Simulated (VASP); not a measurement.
An input for Quantum ESPRESSO's pw.x (written as the equivalent of a VASP run, and not itself run):

```
&CONTROL
  calculation = 'scf'
  pseudo_dir = './pseudo'
  outdir = './out'
  tprnfor = .true.
  tstress = .true.
/
&SYSTEM
  ibrav = 0
  nat = 2
  ntyp = 2
  ecutwfc = 84
  occupations = 'smearing'
  smearing = 'gaussian'
  degauss = 0.003675
  input_dft = 'pbe'
/
&ELECTRONS
  conv_thr = 7.3e-09
  electron_maxstep = 100
/
ATOMIC_SPECIES
  Li 6.940 Li.upf
  F 18.998 F.upf
CELL_PARAMETERS angstrom
     0.0000000    2.0277431    2.0378818
     2.0277431    0.0000000    2.0378818
     2.0277431    2.0277431    0.0000000
ATOMIC_POSITIONS crystal
  Li   0.0000000  0.0000000  0.0000000
  F    0.5000000  0.5000000  0.5000000
K_POINTS automatic
  10 10 10 0 0 0
```

### Question
Translate this input to VASP (INCAR, KPOINTS, POSCAR, choice of POTCAR).

### Answer
This is not unique; one that fits is 
### INCAR
```
# general
SYSTEM=LiF
PREC  =Accurate
ENCUT =600
LREAL =.FALSE.
LASPH =.TRUE.

# electronic loop
EDIFF =1E-7
NELM  =100
ALGO  =Normal

# smearing
ISMEAR=0
SIGMA =0.05

# functional
GGA   =PE

# ions
ISIF  =2

# output
LWAVE =.FALSE.
LCHARG=.FALSE.
```

### KPOINTS
```
Automatic
0
G
10 10 10
```

POSCAR:
```
LiF
2.874840
  0.0000000000   0.7053412065   0.7088679125
  0.7053412065   0.0000000000   0.7088679125
  0.7053412065   0.7053412065   0.0000000000
Li F
1 1
direct
  0.0000000000   0.0000000000   0.0000000000
  0.5000000000   0.5000000000   0.5000000000
```

POTCAR, in this order: Li_sv F (PBE.64 set). Program: vasp_std.

What does not carry over: the potentials are each code's own (VASP's PAW set, PseudoDojo norm-conserving files in pw.x), so ENCUT and ecutwfc are chosen apart and not converted; conv_thr bounds pw.x's estimated SCF error, while EDIFF bounds the energy change between steps.

The compound is LiF in the rock salt structure. This cell was strained or had an atom moved on purpose.
